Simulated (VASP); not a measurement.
# EuMnSbF (P1) in VASP: single point with PBEsol

Aim: the single point of EuMnSbF with PBEsol.

All numbers are computed with VASP 6.6.1; they aren't measurements. Logs are shortened: lines on timing, memory, paths and dates and some standing lists are left out, and cuts for length are marked.

## (1) The structure

The typed cell holds 8 atoms: a = 4.238 Å, b = 4.234 Å, c = 9.281 Å, α = 89.94°, β = 89.89°, γ = 90.03°.

The cell was built by a generator and needn't be a form met in nature.

## (2) Single point, PBEsol, collinear spin, typed start

Contents of INCAR:

```
SYSTEM = EuMnSbF
PREC     = Accurate       ! precision mode
ENCUT    = 520            ! plane-wave cutoff, eV
EDIFF    = 1E-7           ! SCF threshold, eV
ISMEAR   = -1             ! smearing method
SIGMA    = 0.1            ! smearing width, eV
LREAL    = .FALSE.        ! projectors in reciprocal space
LASPH    = .TRUE.         ! aspherical terms in the spheres
NELM     = 150            ! most SCF steps
ALGO     = Normal         ! electronic algorithm
ISIF     = 2              ! what is computed and relaxed
LWAVE    = .FALSE.        ! write WAVECAR
LCHARG   = .FALSE.        ! write CHGCAR
ISPIN    = 2              ! spin polarisation
MAGMOM   = 0 0 7 7 -4.5 -4.5 0 0 ! initial moments
LORBIT   = 11             ! projections on sites
LMAXMIX  = 6              ! l up to which the mixer works
GGA      = PS             ! functional
NBANDS   = 56             ! bands
ISYM     = 0
```

Contents of KPOINTS:

```
Automatic mesh
0
Gamma
  4 4 2
  0 0.5 0.5
```

Contents of POSCAR:

```
EuMnSbF
1.0
    4.2376400000     -0.0010420000      0.0039090000
   -0.0010420000      4.2339520000      0.0022010000
    0.0085540000      0.0048160000      9.2814030000
Sb Eu Mn F
2 2 2 2
Direct
    0.0026670000      0.5290470000      0.3130550000
    0.4956330000      0.9630100000      0.6713260000
    0.5130390000      0.9961660000      0.1493330000
    0.0113230000      0.5305280000      0.8531190000
    0.9890550000      0.9685130000      0.5133230000
    0.4886650000      0.5037490000      0.5069790000
    0.4772710000      0.5190110000      0.0071070000
    0.9908740000      0.0034930000      0.0139720000
```

Potentials or basis: VASP PAW PBE potentials, release 64 (Sb, Eu, Mn_pv, F).

Started as:

```bash
$ cat potpaw_PBE.64/Sb/POTCAR potpaw_PBE.64/Eu/POTCAR potpaw_PBE.64/Mn_pv/POTCAR potpaw_PBE.64/F/POTCAR > POTCAR
$ mpirun -np 1 vasp_std > vasp.out
```

OUTCAR:

```text
SYSTEM = EuMnSbF
   PREC = Accurate
   ENCUT = 520
   EDIFF = 1E-7
   ISMEAR = -1
   LREAL = .FALSE.
   LASPH = .TRUE.
   NELM = 150
   ISIF = 2
   ISPIN = 2
   LORBIT = 11
   GGA = PS
   ISYM = 0

 ion  position               nearest neighbor table
   1  0.003  0.529  0.313-   5 2.63   6 2.74   6 2.82   5 3.01   3 3.25   3 3.30   3 3.42   3 3.48

   2  0.496  0.963  0.671-   6 2.47   5 2.55   5 2.60   6 2.75   4 3.22   4 3.31   4 3.58   4 3.66

   3  0.513  0.996  0.149-   8 2.38   7 2.42   8 2.55   7 2.58   1 3.25   1 3.30   1 3.42   1 3.48

   4  0.011  0.531  0.853-   7 2.44   8 2.50   7 2.67   8 2.68   2 3.22   2 3.31   2 3.58   2 3.66

   5  0.989  0.969  0.513-   2 2.55   2 2.60   1 2.63   6 2.89   6 2.89   1 3.01   6 3.10   6 3.10

   6  0.489  0.504  0.507-   2 2.47   1 2.74   2 2.75   1 2.82   5 2.89   5 2.89   5 3.10   5 3.10

   7  0.477  0.519  0.007-   3 2.42   4 2.44   3 2.58   4 2.67
   8  0.991  0.003  0.014-   3 2.38   4 2.50   3 2.55   4 2.68

IMPORTANT INFORMATION: All symmetrisations will be switched off!
NOSYMM: (Re-)initialisation of all symmetry stuff for point group C_1.

----------------------------------------------------------------------------------------

                                     Primitive cell

  volume of cell :     166.5264

  direct lattice vectors                    reciprocal lattice vectors
     4.237640000 -0.001042000  0.003909000     0.235980619  0.000058189 -0.000217517
    -0.001042000  4.233952000  0.002201000     0.000058189  0.236186034 -0.000122608
     0.008554000  0.004816000  9.281403000    -0.000099401 -0.000056034  0.107742452

  length of vectors
     4.237641931  4.233952700  9.281408191     0.235980727  0.236186073  0.107742513

  position of ions in fractional coordinates (direct lattice)
     0.002667000  0.529047000  0.313055000
     0.495633000  0.963010000  0.671326000
     0.513039000  0.996166000  0.149333000
     0.011323000  0.530528000  0.853119000
     0.989055000  0.968513000  0.513323000
     0.488665000  0.503749000  0.506979000
     0.477271000  0.519011000  0.007107000
     0.990874000  0.003493000  0.013972000

  ion indices of the primitive-cell ions
   primitive index   ion index
                 1           1
                 2           2
                 3           3
                 4           4
                 5           5
                 6           6
[... 108 lines left out ...]
  ext. energy  EPLUGINS =         0.00000000
  ---------------------------------------------------
  free energy    TOTEN  =       -68.09425966 eV

  energy without entropy =      -67.78946932  energy(sigma->0) =      -67.94186449

 E-fermi :   5.4542     XC(G=0): -10.4627

 val. band max:        5.4523234587   @ k =   0.0000   0.3750   0.2500
 cond. band min:       5.4544750656   @ k =  -0.0000  -0.3750   0.2500
 fundamental gap:      0.0021516069
 Fermi energy:         5.4541627042

 spin component 1

 k-point     1 :       0.0000    0.1250    0.2500
  band No.  band energies     occupation
      1     -40.5545      1.00000
      2     -40.5263      1.00000
      3     -40.4355      1.00000
      4     -40.4224      1.00000
      5     -40.3473      1.00000
      6     -40.3237      1.00000
[... 901 lines left out ...]
     53       7.2250      0.00000
     54       7.5689      0.00000
 Fermi energy:         5.4541627042

 spin component 2

 k-point     1 :       0.0000    0.1250    0.2500
  band No.  band energies     occupation
      1     -44.0836      1.00000
      2     -44.0587      1.00000
      3     -43.8865      1.00000
      4     -43.8530      1.00000
      5     -43.8087      1.00000
      6     -43.7952      1.00000
[... 901 lines left out ...]
     53       9.7190      0.00000
     54       9.7337      0.00000
 [bands above 54 left out]

------------------------ aborting loop because EDIFF is reached ----------------------------------------

  FORCE on cell =-STRESS in cart. coord.  units (eV):
  Direction    XX          YY          ZZ          XY          YZ          ZX
  --------------------------------------------------------------------------------------
  -------------------------------------------------------------------------------------
  Total       -2.8567279     -3.3161191     -2.2485914      0.1008357      2.1336021     -0.3353644
  in kB      -27.4850387    -31.9049148    -21.6340600      0.9701564     20.5277294     -3.2265952
  external PRESSURE =     -27.0080045 kB  Pullay stress =       0.0000000 kB

 VOLUME and BASIS-vectors are now :
 -----------------------------------------------------------------------------
  energy-cutoff  :      520.00
  volume of cell :      166.53
      direct lattice vectors                 reciprocal lattice vectors
     4.237640000 -0.001042000  0.003909000     0.235980619  0.000058189 -0.000217517
    -0.001042000  4.233952000  0.002201000     0.000058189  0.236186034 -0.000122608
     0.008554000  0.004816000  9.281403000    -0.000099401 -0.000056034  0.107742452

 POSITION                                       TOTAL-FORCE (eV/Angst)
 -----------------------------------------------------------------------------------
      0.01343      2.24146      2.90676        -0.134338     -0.930487      0.998833
      2.10505      4.08005      6.23490        -0.121892      1.537345      1.303874
      2.17431      4.21790      1.39022        -0.336091      0.438717      0.301595
      0.05473      2.25033      7.91935        -0.256220     -0.474295      0.085370
      4.19464      4.10208      4.77036         0.236557      0.674457     -0.791529
      2.07460      2.13478      4.70850         0.129275     -1.137718     -1.099281
      2.02202      2.19700      0.06897         0.280218     -0.247305     -0.292912
      4.19908      0.01382      0.13356         0.202491      0.139286     -0.505949
 -----------------------------------------------------------------------------------
    total drift:                               -0.002650      0.000001      0.000233

  FREE ENERGIE OF THE ION-ELECTRON SYSTEM (eV)
  ---------------------------------------------------
  free  energy   TOTEN  =       -68.0942596580 eV

  energy  without entropy=      -67.7894693181  energy(sigma->0) =      -67.94186449

 total charge

# of ion       s       p       d       f       tot
--------------------------------------------------
    1        1.119   1.370   0.029   0.000   2.518
    2        1.108   1.436   0.049   0.000   2.593
    3        2.023   5.731   0.295   6.618  14.667
    4        2.020   5.726   0.269   6.647  14.662
    5        0.279   6.227   5.052   0.000  11.558
    6        0.276   6.224   5.048   0.000  11.548
    7        1.734   4.342   0.000   0.000   6.076
    8        1.734   4.343   0.000   0.000   6.076
--------------------------------------------------
tot         10.292  35.399  10.742  13.265  69.697

 magnetization (x)

# of ion       s       p       d       f       tot
--------------------------------------------------
    1       -0.002   0.057  -0.004   0.000   0.051
    2        0.003   0.050  -0.009   0.000   0.044
    3       -0.012  -0.102   0.048   6.567   6.501
    4       -0.012  -0.103   0.044   6.607   6.536
    5       -0.029  -0.034  -3.277   0.000  -3.340
    6       -0.029  -0.033  -3.298   0.000  -3.360
    7       -0.002  -0.017   0.000   0.000  -0.018
    8       -0.001  -0.016   0.000   0.000  -0.018
--------------------------------------------------
tot         -0.084  -0.198  -6.495  13.174   6.397
```

OSZICAR:

```text
N       E                     dE             d eps       ncg     rms          rms(c)
DAV:   1     0.873832945450E+03    0.87383E+03   -0.34401E+04  5456   0.557E+03
DAV:   2     0.147299180199E+03   -0.72653E+03   -0.67256E+03  5768   0.877E+02
[... 13 lines left out ...]
DAV:  61    -0.680942604730E+02   -0.32655E-05   -0.27463E-05  6176   0.126E-01    0.145E-01
DAV:  62    -0.680942587868E+02    0.16862E-05   -0.75350E-06  6496   0.606E-02    0.790E-02
DAV:  63    -0.680942597143E+02   -0.92744E-06   -0.26958E-06  6056   0.283E-02    0.429E-02
DAV:  64    -0.680942598314E+02   -0.11708E-06   -0.24413E-06  4248   0.148E-02    0.221E-02
DAV:  65    -0.680942597213E+02    0.11006E-06   -0.18494E-07  3176   0.988E-03    0.183E-02
DAV:  66    -0.680942596580E+02    0.63299E-07   -0.17973E-07  3192   0.107E-02
   1 F= -.68094260E+02 E0= -.67941864E+02  d E =-.304790E+00  mag=     6.5995
```

It took 17 min on 1 thread of AMD EPYC 9R45 (Zen 5), shared host; peak memory 0.45 GiB.

What came out:

- Free energy: -68.0943 eV
- Pressure: -2.7 GPa
- Largest force: 2.019 eV/Å
- Band gap on the k mesh: none (metal or under the smearing width)
- Net moment: 6.60 μB per cell
- Site moments: Sb +0.05, +0.04; Eu +6.50, +6.54; Mn -3.34, -3.36; F -0.02 μB
- Valence electrons inside the program's atomic spheres: Sb 2.52, 2.59; Eu 14.67, 14.66; Mn 11.56, 11.55; F 6.08

Forces on the atoms (eV/Å):
```
Sb  -0.134 -0.930  0.999
Sb  -0.122  1.537  1.304
Eu  -0.336  0.439  0.302
Eu  -0.256 -0.474  0.085
Mn   0.237  0.674 -0.792
Mn   0.129 -1.138 -1.099
F    0.280 -0.247 -0.293
F    0.202  0.139 -0.506
```

Levels at points of the mesh, in eV from the Fermi level:
Spin up:
```csv
k point,band 41,band 42,band 43,band 44,band 45,band 46,band 47,band 48,band 49,band 50
"(0.00, 0.12, 0.25)",-0.39,-0.38,-0.37,-0.33,-0.30,0.05,0.52,0.64,1.28,1.31
```
Spin down:
| k point | band 35 | band 36 | band 37 | band 38 | band 39 | band 40 | band 41 | band 42 | band 43 | band 44 |
| --- | --- | --- | --- | --- | --- | --- | --- | --- | --- | --- |
| (0.00, 0.12, 0.25) | -1.29 | -1.22 | -0.47 | -0.39 | 0.37 | 1.17 | 2.11 | 2.45 | 2.95 | 3.30 |

Caveat: the k mesh is coarse (spacing up to 0.37 Å⁻¹), so the values aren't converged; the PAW data sets were made with another functional, which shifts forces and pressure a little; spin-orbit coupling is left out, which moves the levels of the heavy elements; without U or exact exchange the f levels are misplaced, which can close gaps and shift moments and volumes. The state reached can hang on the start; a lower one may exist.
